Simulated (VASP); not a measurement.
Method: HSE06 screened hybrid, VASP's PBE PAW potentials (set 64) (plane waves; VASP).

A VASP calculation is set up with these files.

### INCAR
```
# general
SYSTEM   = Ti24O48
PREC     = Normal
ENCUT    = 400   # plane-wave cut-off (eV)
LREAL    = Auto   # projection in real space or not
LASPH    = .TRUE.
ISYM     = 3
SYMPREC  = 1E-4

# electronic loop
EDIFF    = 1E-5   # SCF stop (eV)
NELM     = 50   # most electronic steps
NELMIN   = 4
ALGO     = Normal   # blocked Davidson
LMAXMIX  = 4

# smearing
ISMEAR   = 0   # Gaussian
SIGMA    = 0.05   # width (eV)

# functional
GGA      = PE   # PBE
LHFCALC  = .TRUE.
AEXX     = 0.25
HFSCREEN = 0.2   # 1/Angstrom
PRECFOCK = Fast

# ions
ISIF     = 0

# output
LWAVE    = .FALSE.
LCHARG   = .FALSE.
LVHAR    = .TRUE.
```

POSCAR:
```
Ti24O48
1
    9.3140107706     0.0000000000     0.0000000000
    0.0000000000     9.3140107706     0.0000000000
    0.0000000000     0.0000000000     8.9087617587
Ti O
24 48
Direct
  0.2500000000   0.2500000000   0.0000000000
  1.0000000000   0.0000000000   0.1666670000
  0.2500000000   0.2500000000   0.3333330000
  1.0000000000   0.0000000000   0.5000000000
  0.2500000000   0.2500000000   0.6666670000
  1.0000000000   0.0000000000   0.8333330000
  0.2500000000   0.7500000000   1.0000000000
  1.0000000000   0.5000000000   0.1666670000
  0.2500000000   0.7500000000   0.3333330000
  1.0000000000   0.5000000000   0.5000000000
  0.2500000000   0.7500000000   0.6666670000
  1.0000000000   0.5000000000   0.8333330000
  0.7500000000   0.2500000000   0.0000000000
  0.5000000000   0.0000000000   0.1666670000
  0.7500000000   0.2500000000   0.3333330000
  0.5000000000   0.0000000000   0.5000000000
  0.7500000000   0.2500000000   0.6666670000
  0.5000000000   0.0000000000   0.8333330000
  0.7500000000   0.7500000000   0.0000000000
  0.5000000000   0.5000000000   0.1666670000
  0.7500000000   0.7500000000   0.3333330000
  0.5000000000   0.5000000000   0.5000000000
  0.7500000000   0.7500000000   0.6666670000
  0.5000000000   0.5000000000   0.8333330000
  0.3476454417   0.3476454417   0.1666670000
  0.1523545583   0.1523545583   0.1666670000
  0.4023545583   0.0976454417   1.0000000000
  0.0976454417   0.4023545583   1.0000000000
  0.3476454417   0.3476454417   0.5000000000
  0.1523545583   0.1523545583   0.5000000000
  0.4023545583   0.0976454417   0.3333330000
  0.0976454417   0.4023545583   0.3333330000
  0.3476454417   0.3476454417   0.8333330000
  0.1523545583   0.1523545583   0.8333330000
  0.4023545583   0.0976454417   0.6666670000
  0.0976454417   0.4023545583   0.6666670000
  0.3476454417   0.8476454417   0.1666670000
  0.1523545583   0.6523545583   0.1666670000
  0.4023545583   0.5976454417   1.0000000000
  0.0976454417   0.9023545583   0.0000000000
  0.3476454417   0.8476454417   0.5000000000
  0.1523545583   0.6523545583   0.5000000000
  0.4023545583   0.5976454417   0.3333330000
  0.0976454417   0.9023545583   0.3333330000
  0.3476454417   0.8476454417   0.8333330000
  0.1523545583   0.6523545583   0.8333330000
  0.4023545583   0.5976454417   0.6666670000
  0.0976454417   0.9023545583   0.6666670000
  0.8476454417   0.3476454417   0.1666670000
  0.6523545583   0.1523545583   0.1666670000
  0.9023545583   0.0976454417   0.0000000000
  0.5976454417   0.4023545583   0.0000000000
  0.8476454417   0.3476454417   0.5000000000
  0.6523545583   0.1523545583   0.5000000000
  0.9023545583   0.0976454417   0.3333330000
  0.5976454417   0.4023545583   0.3333330000
  0.8476454417   0.3476454417   0.8333330000
  0.6523545583   0.1523545583   0.8333330000
  0.9023545583   0.0976454417   0.6666670000
  0.5976454417   0.4023545583   0.6666670000
  0.8476454417   0.8476454417   0.1666670000
  0.6523545583   0.6523545583   0.1666670000
  0.9023545583   0.5976454417   1.0000000000
  0.5976454417   0.9023545583   1.0000000000
  0.8476454417   0.8476454417   0.5000000000
  0.6523545583   0.6523545583   0.5000000000
  0.9023545583   0.5976454417   0.3333330000
  0.5976454417   0.9023545583   0.3333330000
  0.8476454417   0.8476454417   0.8333330000
  0.6523545583   0.6523545583   0.8333330000
  0.9023545583   0.5976454417   0.6666670000
  0.5976454417   0.9023545583   0.6666670000
```

File KPOINTS:
```
Automatic mesh
0
Gamma
1 1 1
0 0 0
```

POTCAR, in this order: Ti O (PBE.64 set). Program: vasp_gam. Read from the step before: WAVECAR.

Question: What will the output report for the largest plane-wave count, number of space-group operations, FFT grid (NGX, NGY, NGZ)?

Answer: 
```yaml
largest_plane_wave_count: 6997
number_of_space_group_operations: 16
FFT grid (NGX, NGY, NGZ): 48 × 48 × 48
```

The cell is a supercell of rutile TiO2. The cell's shape comes from a PBE relaxation.
